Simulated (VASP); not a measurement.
Write the native input for VASP 6.6.1 that does the following.

```
Task                   : single point
Functional             : PBE
Dispersion             : D3(BJ)
Potentials or basis    : VASP PAW PBE potentials, release 64 (Si, S, Se)
Cutoff                 : 520 eV
k mesh                 : 9 × 9 × 1
Occupations            : gaussian, width 0.02 eV
Spin                   : no spin polarisation
Dipole correction      : yes
Further INCAR settings : ALGO = Normal; EDIFF = 1e-06; NBANDS = 15
```

The structure of SiSeS lies in POSCAR:

```
SiSeS
1.0
    3.3749372877      0.0000000000      0.0000000000
   -1.6874686438      2.9227814273      0.0000000000
    0.0000000000      0.0000000000     32.0000000000
Si S Se
1 1 1
Direct
    0.0000000000      0.0000000000      0.5015985275
    0.3333333333      0.6666666667      0.5423323840
    0.6666666667      0.3333333333      0.4560690886
```

The cell was built by a generator and needn't be a form met in nature.

The input as run:

INCAR

```
PREC = Accurate
ENCUT = 520
EDIFF = 1E-6
ISMEAR = 0
SIGMA = 0.02
LREAL = F
LASPH = T
NELM = 100
ALGO = Normal
ISIF = 2
LWAVE = F
LCHARG = F
LDIPOL = T
IDIPOL = 3
DIPOL = 0.5 0.5 0.500
GGA = PE
IVDW = 12
NBANDS = 15
```

KPOINTS

```
regular mesh
0
Gamma
  9 9 1
```

Potentials or basis: VASP PAW PBE potentials, release 64 (Si, S, Se).

Launch:

```console
$ cat potpaw_PBE.64/Si/POTCAR potpaw_PBE.64/S/POTCAR potpaw_PBE.64/Se/POTCAR > POTCAR
$ mpirun -np 1 vasp_std > vasp.out
```

It gave:

```
Largest force              : 0.035 eV/Å
Band gap on the k mesh     : 0.72 eV, indirect (least direct gap 1.48 eV)
Dispersion energy per atom : -0.265 eV
```

Wall time 110 s on 1 thread of Intel(R) Xeon(R) Platinum 8259CL CPU @ 2.50GHz (Skylake/Cascade Lake), with other jobs on the host, peak memory 0.48 GiB.
